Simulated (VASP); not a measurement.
Output of a VASP run:

**OUTCAR**
```
 ion  position               nearest neighbor table
   1  0.333  0.667  0.299-   2 2.86   2 2.86   2 2.86
   2  0.000  0.000  0.379-   3 2.85   3 2.85   3 2.85   1 2.86   1 2.86   1 2.86
   3  0.667  0.333  0.460-   2 2.85   2 2.85   2 2.85   4 2.86   4 2.86   4 2.86
   4  0.333  0.667  0.540-   5 2.85   5 2.85   5 2.85   3 2.86   3 2.86   3 2.86
   5  0.000  0.000  0.621-   4 2.85   4 2.85   4 2.85   6 2.86   6 2.86   6 2.86
   6  0.667  0.333  0.701-   5 2.86   5 2.86   5 2.86
  LATTYP: Found a hexagonal cell.
 ALAT       =     2.8537174417
 C/A-ratio  =    10.1368092962
 Subroutine PRICEL returns:
 Original cell was already a primitive cell.
 Subroutine GETGRP returns: Found 12 space group operations
The static configuration has the point symmetry D_3d.
The dynamic configuration has the point symmetry D_3d.
 Subroutine INISYM returns: Found 12 space group operations
 Subroutine IBZKPT returns following result:
 Found     16 irreducible k-points:

 Following reciprocal coordinates:
            Coordinates               Weight
  0.000000  0.000000  0.000000      1.000000
  0.090909 -0.000000  0.000000      6.000000
  0.181818 -0.000000  0.000000      6.000000
  0.272727 -0.000000  0.000000      6.000000
  0.363636 -0.000000  0.000000      6.000000
  0.454545 -0.000000  0.000000      6.000000
  0.090909  0.090909  0.000000      6.000000
  0.181818  0.090909  0.000000     12.000000
  0.272727  0.090909  0.000000     12.000000
  0.363636  0.090909  0.000000     12.000000
  0.454545  0.090909  0.000000      6.000000
  0.181818  0.181818  0.000000      6.000000
  0.272727  0.181818  0.000000     12.000000
  0.363636  0.181818  0.000000     12.000000
  0.272727  0.272727  0.000000      6.000000
  0.363636  0.272727  0.000000      6.000000
   k-points           NKPTS =     16   k-points in BZ     NKDIM =     16   number of bands    NBANDS=     13
   number of dos      NEDOS =    301   number of ions     NIONS =      6
   total plane-waves  NPLWV =  28224
   dimension x,y,z NGX =    14 NGY =   14 NGZ =  144
   dimension x,y,z NGXF=    28 NGYF=   28 NGZF=  288
   ions per type =               6
   PREC   = normal    normal or accurate (medium, high low for compatibility)
   ISTART =      1    job   : 0-new  1-cont  2-samecut
   ICHARG =      0    charge: 1-file 2-atom 10-const
   ISPIN  =      1    spin polarized calculation?
   LNONCOLLINEAR =      F non collinear calculations
   LSORBIT =      F    spin-orbit coupling
   INIWAV =      1    electr: 0-lowe 1-rand  2-diag
   ENCUT  =  400.0 eV  29.40 Ry    5.42 a.u.   4.65  4.65 47.17*2*pi/ulx,y,z
   NELM   =    100;   NELMIN=  4; NELMDL=  0     # of ELM steps
   EDIFF  = 0.1E-05   stopping-criterion for ELM
   LREAL  =      F    real-space projection
   NLSPLINE    = F    spline interpolate recip. space projectors
   LMAXMIX     =    2 max onsite mixed and CHGCAR
   VOSKOWN=      0    Vosko Wilk Nusair interpolation
   EDIFFG = 0.1E-04   stopping-criterion for IOM
   NSW    =      0    number of steps for IOM
   NBLOCK =      1;   KBLOCK =      1    inner block; outer block
   IBRION =     -1    ionic relax: 0-MD 1-quasi-New 2-CG
   NFREE  =      0    steps in history (QN), initial steepest desc. (CG)
   ISIF   =      2    stress and relaxation
   ISYM   =      2    0-nonsym 1-usesym 2-fastsym
   TEIN   =    0.0    initial temperature
   TEBEG  =    0.0;   TEEND  =   0.0 temperature during run
   SMASS  =  -3.00    Nose mass-parameter (am)
   PSTRESS=    0.0 pullay stress
   NELECT =      18.0000    total number of electrons
   EFERMI =   0.00;   METHOD = LEGACY
   ISMEAR =     1;   SIGMA  =   0.10  broadening in eV -4-tet -1-fermi 0-gaus
   IALGO  =     38    algorithm
   LDIAG  =      T    sub-space diagonalisation (order eigenvalues)
   IMIX   =      4    mixing-type and parameters
     AMIX     =   0.40;   BMIX     =  1.00
     AMIX_MAG =   1.60;   BMIX_MAG =  1.00
     AMIN     =   0.10
   GGA     = PE    functional components
   VOSKOWN =     0    Vosko Wilk Nusair interpolation
   LHFCALC =     F    Hartree Fock is set to
...
```

File OSZICAR:
```
       N       E                     dE             d eps       ncg     rms          rms(c)
DAV:   1    -0.217474546690E+02   -0.21747E+02   -0.25738E-04   467   0.839E-02    0.183E-02
DAV:   2    -0.217476073439E+02   -0.15267E-03   -0.20028E-03   525   0.232E-01    0.353E-02
DAV:   3    -0.217473932402E+02    0.21410E-03   -0.85188E-04   554   0.159E-01    0.117E-03
DAV:   4    -0.217473954265E+02   -0.21862E-05   -0.22318E-05   462   0.215E-02    0.136E-03
DAV:   5    -0.217473955287E+02   -0.10221E-06   -0.10083E-06   424   0.525E-03
   1 F= -.21747396E+02 E0= -.21745287E+02  d E =-.632516E-02
```

**OUTCAR**
```
------------------------ aborting loop because EDIFF is reached ----------------------------------------
  FORCE on cell =-STRESS in cart. coord.  units (eV):
  Direction    XX          YY          ZZ          XY          YZ          ZX
  --------------------------------------------------------------------------------------
  Total       -0.9261514     -0.9261515      0.2186851     -0.0000000      0.0000000     -0.0000000
  in kB       -7.2732374     -7.2732376      1.7173745     -0.0000000      0.0000000     -0.0000000
  external PRESSURE =      -4.2763668 kB  Pullay stress =       0.0000000 kB
  volume of cell :      204.02
      direct lattice vectors                 reciprocal lattice vectors
     2.853717442  0.000000000  0.000000000     0.350420117  0.202315146  0.000000000
    -1.426858721  2.471391837  0.000000000     0.000000000  0.404630292  0.000000000
     0.000000000  0.000000000 28.927589492     0.000000000  0.000000000  0.034569075
 POSITION                                       TOTAL-FORCE (eV/Angst)
 -----------------------------------------------------------------------------------
     -0.00000      1.64760      8.63635        -0.000000      0.000000     -0.020197
      0.00000      0.00000     10.97171        -0.000000      0.000000      0.008203
      1.42686      0.82380     13.29414        -0.000000      0.000000     -0.024433
     -0.00000      1.64760     15.63345         0.000000     -0.000000      0.024433
      0.00000      0.00000     17.95588        -0.000000     -0.000000     -0.008203
      1.42686      0.82380     20.29124         0.000000     -0.000000      0.020197
 -----------------------------------------------------------------------------------
    total drift:                               -0.000000      0.000000      0.000000
  FREE ENERGIE OF THE ION-ELECTRON SYSTEM (eV)
  ---------------------------------------------------
  free  energy   TOTEN  =       -21.7473955287 eV

  energy  without entropy=      -21.7410703675  energy(sigma->0) =      -21.74528714

 total charge

# of ion       s       p       d       tot
------------------------------------------
    1        0.451   0.310   0.000   0.761
    2        0.431   0.340   0.000   0.772
    3        0.432   0.339   0.000   0.771
    4        0.432   0.339   0.000   0.771
    5        0.431   0.340   0.000   0.772
    6        0.451   0.310   0.000   0.761
--------------------------------------------------
tot          2.628   1.979   0.000   4.607
```
(Selected blocks of OUTCAR.)

### POSCAR
```
Al(111) slab
1
    2.8537174417     0.0000000000     0.0000000000
   -1.4268587208     2.4713918367     0.0000000000
    0.0000000000     0.0000000000    28.9275894918
Al
6
Direct
  0.3333330000   0.6666670000   0.2985505743
  0.0000000000   0.0000000000   0.3792819887
  0.6666670000   0.3333330000   0.4595660932
  0.3333330000   0.6666670000   0.5404339068
  0.0000000000   0.0000000000   0.6207180113
  0.6666670000   0.3333330000   0.7014494257
```

Problem. Reconstruct the remaining input files.

Solution. Several could match; the one computed here: the input of the run itself, PBE GGA, plane waves, VASP's PBE PAW potentials (set 64).

File KPOINTS:
```
K-points
0
G
11 11 1
```

### INCAR
```
PREC  =  Normal
LDIPOL  =  T
LREAL  =  F   ! projection in real space or not
LCHARG  =  F
EDIFF  =  1E-6   ! SCF stop (eV)
GGA  =  PE   ! PBE
NELM  =  100   ! most electronic steps
LVHAR  =  T
DIPOL  =  0.5 0.5 0.5
IDIPOL  =  3
LWAVE  =  F
SIGMA  =  0.1   ! width (eV)
LASPH  =  T
NELMIN  =  4
ISMEAR  =  1
LORBIT  =  11   ! lm-projected
SYSTEM  =  Al(111) slab
ENCUT  =  400   ! plane-wave cut-off (eV)
ALGO  =  Normal   ! blocked Davidson
```

POTCAR, in this order: Al (PBE.64 set). Program: vasp_std. Read from the step before: WAVECAR.

The cell is a thin slab with vacuum, built from Al (fcc): (111) face.
